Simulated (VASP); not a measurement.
# ZrAs (P-6m2) in VASP: further runs, part 2 of 2

VASP 6.6.1. The steps go on from the part before.

## 3. Single point, r2SCAN

File POSCAR:

```
ZrAs
1.0
    3.6883724480      0.0000000000      0.0000000000
   -1.8441862240      3.1942242386      0.0000000000
    0.0000000000      0.0000000000      3.5177084110
Zr As
1 1
Direct
    0.0000000000      0.0000000000      0.0000000000
    0.6666666667      0.3333333333      0.5000000000
```

File INCAR.step1:

```
SYSTEM = ZrAs
PREC = Accurate
ENCUT = 550
ISMEAR = -5
SIGMA = 0.1
LREAL = .False.
LASPH = .True.
NELM = 120
NBANDS = 16
GGA = PE
ALGO = Normal
EDIFF = 1E-5
LWAVE = .True.
LCHARG = .False.
GGA_COMPAT = .False.
```

File INCAR.step2:

```
SYSTEM = ZrAs
PREC = Accurate
ENCUT = 550
EDIFF = 1E-6
ISMEAR = -5
SIGMA = 0.1
LREAL = .False.
LASPH = .True.
NELM = 120
ALGO = Normal
ISIF = 2
LWAVE = .False.
LCHARG = .False.
METAGGA = R2SCAN
LMIXTAU = .True.
NBANDS = 16
ISTART = 1
GGA_COMPAT = .False.
```

File KPOINTS:

```
Automatic mesh
0
Gamma
  10 10 10
  0 0 0
```

Potentials or basis: VASP PAW PBE potentials, release 64 (Zr_sv, As).

Command:

```
cat potpaw_PBE.64/Zr_sv/POTCAR potpaw_PBE.64/As/POTCAR > POTCAR
cp INCAR.step1 INCAR
mpirun -np 1 vasp_std > vasp.out
cp INCAR.step2 INCAR
mpirun -np 1 vasp_std > vasp.out
```

OUTCAR:

```text
SYSTEM = ZrAs
   PREC = Accurate
   ENCUT = 550
   EDIFF = 1E-6
   ISMEAR = -5
   LREAL = .False.
   LASPH = .True.
   NELM = 120
   ISIF = 2
   METAGGA = R2SCAN
   ISTART = 1

 ion  position               nearest neighbor table
   1  0.000  0.000  0.000-   2 2.76   2 2.76   2 2.76   2 2.76   2 2.76   2 2.76
   2  0.667  0.333  0.500-   1 2.76   1 2.76   1 2.76   1 2.76   1 2.76   1 2.76

  LATTYP: Found a hexagonal cell.
 ALAT       =     3.6883724480
 C/A-ratio  =     0.9537291747

  Lattice vectors:

 A1 = (   3.6883724480,   0.0000000000,   0.0000000000)
 A2 = (  -1.8441862240,   3.1942242386,   0.0000000000)
 A3 = (   0.0000000000,   0.0000000000,   3.5177084110)

Analysis of symmetry for initial positions (statically):
=====================================================================
 Subroutine PRICEL returns:
 Original cell was already a primitive cell.

 Routine SETGRP: Setting up the symmetry group for a
 hexagonal supercell.

 Subroutine GETGRP returns: Found 12 space group operations
 (whereof 12 operations were pure point group operations)
 out of a pool of 24 trial point group operations.

The static configuration has the point symmetry D_3h.

[... 161 lines left out ...]

 E-fermi :   7.7577     XC(G=0): -11.5152

 val. band max:        7.7685548054   @ k =   0.2000   0.2000   0.1000
 cond. band min:       7.7505558782   @ k =   0.4000   0.0000   0.5000
 fundamental gap:     -0.0179989271
 Fermi energy:         7.7577400611

 k-point     1 :       0.0000    0.0000    0.0000
  band No.  band energies     occupation
      1     -43.0074      2.00000
      2     -20.3053      2.00000
      3     -20.3053      2.00000
      4     -20.1846      2.00000
      5      -4.8785      2.00000
      6       5.9492      2.00000
[... 433 lines left out ...]
      3     -20.3711      2.00000
      4     -20.1730      2.00000
      5      -3.2252      2.00000
      6       2.7128      2.00000
[... 8 lines left out ...]
     15      16.7890      0.00000
     16      19.3879      0.00000

 [... further k-points ...]

------------------------ aborting loop because EDIFF is reached ----------------------------------------

  FORCE on cell =-STRESS in cart. coord.  units (eV):
  Direction    XX          YY          ZZ          XY          YZ          ZX
  --------------------------------------------------------------------------------------
  -------------------------------------------------------------------------------------
  Total       -0.0006675     -0.0006675      0.0758219      0.0000000      0.0000000     -0.0000000
  in kB       -0.0258043     -0.0258043      2.9312004      0.0000000      0.0000000     -0.0000000
  external PRESSURE =       0.9598639 kB  Pullay stress =       0.0000000 kB

 VOLUME and BASIS-vectors are now :
 -----------------------------------------------------------------------------
  energy-cutoff  :      550.00
  volume of cell :       41.44
      direct lattice vectors                 reciprocal lattice vectors
     3.688372448  0.000000000  0.000000000     0.271122294  0.156532530  0.000000000
    -1.844186224  3.194224239  0.000000000     0.000000000  0.313065059  0.000000000
     0.000000000  0.000000000  3.517708411     0.000000000  0.000000000  0.284275978

 POSITION                                       TOTAL-FORCE (eV/Angst)
 -----------------------------------------------------------------------------------
      0.00000      0.00000      0.00000        -0.000000      0.000000      0.000000
      1.84419      1.06474      1.75885         0.000000     -0.000000      0.000000
 -----------------------------------------------------------------------------------
    total drift:                                0.000000     -0.000000      0.000000

  FREE ENERGIE OF THE ION-ELECTRON SYSTEM (eV)
  ---------------------------------------------------
  free  energy   TOTEN  =       -39.7457261774 eV

  energy  without entropy=      -39.7457261774  energy(sigma->0) =      -39.74572618
```

OSZICAR.step1:

```text
N       E                     dE             d eps       ncg     rms          rms(c)
DAV:   1     0.110797143835E+03    0.11080E+03   -0.84547E+03  2688   0.102E+03
DAV:   2    -0.114978554964E+02   -0.12229E+03   -0.11661E+03  3608   0.264E+02
DAV:   3    -0.162812028909E+02   -0.47833E+01   -0.47424E+01  4352   0.435E+01
DAV:   4    -0.163273333819E+02   -0.46130E-01   -0.45970E-01  3248   0.428E+00
DAV:   5    -0.163280810591E+02   -0.74768E-03   -0.74744E-03  3832   0.386E-01    0.126E+01
DAV:   6    -0.152170037780E+02    0.11111E+01   -0.16352E+00  2952   0.971E+00    0.452E+00
DAV:   7    -0.151943696274E+02    0.22634E-01   -0.17216E-01  3568   0.277E+00    0.172E+00
DAV:   8    -0.151923184900E+02    0.20511E-02   -0.30904E-02  3016   0.117E+00    0.254E-01
DAV:   9    -0.151909815284E+02    0.13370E-02   -0.24861E-03  3200   0.371E-01    0.153E-01
DAV:  10    -0.151910540252E+02   -0.72497E-04   -0.37901E-04  3216   0.175E-01    0.435E-02
DAV:  11    -0.151910251496E+02    0.28876E-04   -0.54911E-05  3376   0.557E-02    0.816E-03
DAV:  12    -0.151910264516E+02   -0.13020E-05   -0.45997E-06  1680   0.161E-02
   1 F= -.15191026E+02 E0= -.15191026E+02  d E =0.000000E+00
```

Wall time 3.6 min (1 thread of Intel Xeon 8481C, shared host); peak memory 0.21 GiB.

What came out:

```yaml
Free_energy: -39.7457 eV
Pressure: 0.1 GPa
Band_gap_on_the_k_mesh: zero (an odd number of electrons rules out a gap without spin polarisation)
```

Stress tensor (GPa, compression positive):
```
0.00 0.00 0.00
0.00 0.00 0.00
0.00 0.00 0.29
```

Caveat: the PAW data sets were made with another functional, which shifts forces and pressure a little; an odd number of electrons without spin polarisation forces a metal; a magnetic or distorted state may lie lower; tetrahedron occupations give inexact forces and stress in metals.

## 4. Single point, r2SCAN (20.31 Å³/atom)

This run uses another cell than the first one, of 20.31 Å³/atom.

File POSCAR:

```
ZrAs
1.0
    3.6587639484      0.0000000000      0.0000000000
   -1.8293819742      3.1685825258      0.0000000000
    0.0000000000      0.0000000000      3.5033753430
Zr As
1 1
Direct
    0.0000000000      0.0000000000      0.0000000000
    0.6666666667      0.3333333333      0.5000000000
```

File INCAR.step1:

```
PREC = Accurate
ENCUT = 550
ISMEAR = 0
SIGMA = 0.05
LREAL = F
LASPH = T
NELM = 120
NBANDS = 16
GGA = PE
ALGO = Normal
EDIFF = 1E-5
LWAVE = T
LCHARG = F
GGA_COMPAT = F
```

File INCAR.step2:

```
PREC = Accurate
ENCUT = 550
EDIFF = 1E-6
ISMEAR = 0
SIGMA = 0.05
LREAL = F
LASPH = T
NELM = 120
ALGO = Normal
ISIF = 2
LWAVE = F
LCHARG = F
METAGGA = R2SCAN
LMIXTAU = T
NBANDS = 16
ISTART = 1
GGA_COMPAT = F
```

File KPOINTS:

```
regular mesh
0
Gamma
  10 10 10
```

Command:

```
cat potpaw_PBE.64/Zr_sv/POTCAR potpaw_PBE.64/As/POTCAR > POTCAR
cp INCAR.step1 INCAR
mpirun -np 1 vasp_std > vasp.out
cp INCAR.step2 INCAR
mpirun -np 1 vasp_std > vasp.out
```

Run time: 4.5 min. Hardware: 1 thread of Intel Xeon 8481C, shared host; peak memory 0.2 GiB.

Results (log left out):

```
Free energy            : -39.7403 eV
Pressure               : 2.6 GPa
Band gap on the k mesh : zero (an odd number of electrons rules out a gap without spin polarisation)
```

Levels at points of the mesh, in eV from the Fermi level:
```
           k point  band 4  band 5  band 6  band 7  band 8  band 9  band 10  band 11  band 12  band 13
(0.00, 0.00, 0.00)  -27.87  -12.72   -1.80   -1.80   -1.52    0.05     2.73     2.73     4.26     4.82
(0.50, 0.00, 0.00)  -27.83  -11.03   -5.36   -1.87   -1.22   -0.73     2.21     3.50     3.82     5.59
(0.00, 0.00, 0.50)  -27.96  -10.92   -6.11   -0.99   -0.99    0.63     0.63     3.68     3.70     3.70
(0.50, 0.00, 0.50)  -28.01  -10.67   -4.51   -3.73   -2.65    0.24     3.40     4.22     4.28     6.11
```

Caveat: the PAW data sets were made with another functional, which shifts forces and pressure a little; an odd number of electrons without spin polarisation forces a metal; a magnetic or distorted state may lie lower.

## 5. Overview

```csv
cell,smearing,gap on the mesh (eV),pressure (GPa)
"a = 3.687, b = 3.687, c = 3.516 Å, angles 90.0, 90.0, 120.0°, 2 atoms",gaussian 0.05 eV,none,0.3
"a = 3.688, b = 3.688, c = 3.518 Å, angles 90.0, 90.0, 120.0°, 2 atoms",tetrahedron,none,0.1
"a = 3.659, b = 3.659, c = 3.503 Å, angles 90.0, 90.0, 120.0°, 2 atoms",gaussian 0.05 eV,none,2.6
```

Alike in all rows: task single point; level r2SCAN; potentials or basis VASP PAW PBE potentials, release 64 (Zr_sv, As); no spin polarisation; k mesh 10 × 10 × 10; cutoff (eV) 550.

Caveats: the PAW data sets were made with another functional, which shifts forces and pressure a little; an odd number of electrons without spin polarisation forces a metal; a magnetic or distorted state may lie lower; tetrahedron occupations give inexact forces and stress in metals (at least some runs).

Total energies depend on the potentials used, so only differences within one code and one set of settings carry meaning.
